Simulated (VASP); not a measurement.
YSb (rocksalt): one LDA single-point calculation in two programs

```cif
data_structure
_symmetry_space_group_name_H-M 'P 1'
_symmetry_Int_Tables_number 1
_cell_length_a 4.3910
_cell_length_b 4.3910
_cell_length_c 4.3910
_cell_angle_alpha 60.000
_cell_angle_beta 60.000
_cell_angle_gamma 60.000
_cell_volume 59.87
loop_
_atom_site_label
_atom_site_type_symbol
_atom_site_fract_x
_atom_site_fract_y
_atom_site_fract_z
_atom_site_occupancy
Y1 Y 0.00000 0.00000 0.00000 1
Sb1 Sb 0.50000 0.50000 0.50000 1
```

Each program uses its own PAW datasets. VASP's cell holds 16 valence electrons and the unnamed code's 26. LDA means the Perdew–Zunger form with relativistic exchange in VASP and the Perdew–Wang form in the unnamed code. The unnamed code's stress includes a Pulay correction; VASP's doesn't.

Cutoffs: 520 eV in VASP, 420 eV in the unnamed code. k meshes: 8×8×8 and 8×8×8.

```
                                                        VASP                            unnamed
gap between bands v and c  -1.17 eV (bands overlap: a metal)  -1.14 eV (bands overlap: a metal)
         least direct gap                            0.27 eV                            0.30 eV
                 pressure                           -4.3 GPa                           -4.4 GPa
```

Band v is the last that the valence electrons fill when counted band by band, and c is the next. Levels in eV from the top of v, the unnamed code:

```csv
point,v−1,v,c,c+1
Γ,0.00,0.00,0.34,0.34
X,-1.44,-1.44,-1.14,1.77
W,-3.07,-2.94,1.56,1.56
K,-3.33,-2.03,0.30,2.32
L,-2.48,-2.48,2.09,2.09
```

VASP:

| point | v−1 | v | c | c+1 |
| --- | --- | --- | --- | --- |
| Γ | 0.00 | 0.00 | 0.31 | 0.31 |
| X | -1.45 | -1.45 | -1.17 | 1.74 |
| W | -3.09 | -2.95 | 1.53 | 1.53 |
| K | -3.35 | -2.04 | 0.27 | 2.29 |
| L | -2.49 | -2.49 | 2.06 | 2.06 |
